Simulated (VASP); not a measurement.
Consider the following.

```xyz
1
Lattice="1.4978 0.0000 0.0000 0.0000 1.4978 0.0000 0.0000 0.0000 1.4978" Properties=species:S:1:pos:R:3 pbc="T T T"
H      0.0000     0.0000     0.0000
```

All values below come from PBEsol GGA, VASP's PBE PAW potentials (set 64) (plane waves; VASP). Numerical set-up: 400 eV cut-off, 15×15×15 Γ-centred mesh, Gaussian smearing of 0.050 eV, potentials H.

Energy and stress use the plane-wave basis of the starting cell.

Q: The ions, cell shape and volume are relaxed. Give the cell that the relaxation ends in.

A: 
```xyz
1
Lattice="1.4387 0.0000 0.0000 0.0000 1.4387 0.0000 0.0000 0.0000 1.4387" Properties=species:S:1:pos:R:3 pbc="T T T"
H      0.0000     0.0000     0.0000
```
Space group Pm-3m (221), at a tolerance of 0.03 Å.

Q: How do energy and volume change from the first to the last step?

A: The energy (σ→0) changes by -14.7 meV/atom and the volume by -11.4 %, in 4 ionic steps.

```csv
step,E(σ→0) (eV),max force (eV/Å),pressure (GPa),volume (Å³)
1,-2.3406,0.000,-11.39,3.36
2,-2.3478,0.000,-8.53,3.25
3,-2.3550,0.000,-1.95,3.03
4,-2.3553,0.000,0.13,2.98
```

The structure was generated: H was put into the simple-cubic type (Pm-3m), which need not be its known phase. This run relaxes it. Symmetry was kept, so distortions that lower it aren't found.
